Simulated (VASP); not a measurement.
VASP runs on MnAs (NiAs type) share one base input (PBE GGA, plane waves, VASP's PBE PAW potentials (set 64)) and change the settings named in each case.

### INCAR
```
LASPH  =  T
LREAL  =  F   ! projection in real space or not
LCHARG  =  F
GGA  =  PE
SIGMA  =  0.1   ! width (eV)
ALGO  =  Normal   ! blocked Davidson
SYSTEM  =  MnAs
LWAVE  =  F
MAGMOM  =  2*3.6 2*0.0
LORBIT  =  10
ENCUT  =  400
EDIFF  =  1E-6   ! SCF stop (eV)
ISMEAR  =  1   ! Methfessel-Paxton
NELM  =  100   ! most electronic steps
ISPIN  =  2
ISIF  =  2   ! forces and stress, cell fixed
PREC  =  Accurate
LMAXMIX  =  4   ! l cut-off of mixed one-centre charges
```

File POSCAR:
```
MnAs
1
    1.8972000000    -3.2860460000     0.0000000000
    1.8972000000     3.2860460000     0.0000000000
    0.0000000000     0.0000000000     5.8140000000
Mn As
2 2
Direct
  0.0000000000   0.0000000000   0.5000000000
  0.0000000000   0.0000000000   0.0000000000
  0.3333330000   0.6666670000   0.2500000000
  0.6666670000   0.3333330000   0.7500000000
```

File KPOINTS:
```
Automatic mesh
0
Gamma
8 8 5
0 0 0
```

POTCAR, in this order: Mn_pv As (PBE.64 set). Program: vasp_std.

| change | E(σ→0) (eV/atom) | pressure (GPa) | plane waves |
|---|---|---|---|
| base run | -7.0175 | -6.67 | 1339 |
| PREC = Low | -7.0177 | -6.88 | 1339 |
| PREC = Normal | -7.0176 | -6.67 | 1339 |
| PREC = Single | -7.0184 | -6.59 | 1339 |
| ADDGRID = .TRUE. | -7.0175 | -6.67 | 1339 |
| LASPH = .FALSE. | -7.0151 | -6.61 | 1339 |
| LREAL = Auto | -7.0179 | -6.62 | 1339 |
 The moments were started parallel, and other spin orders were not tried in this run.

The compound is MnAs in the NiAs type structure. The cell was not relaxed at this level.
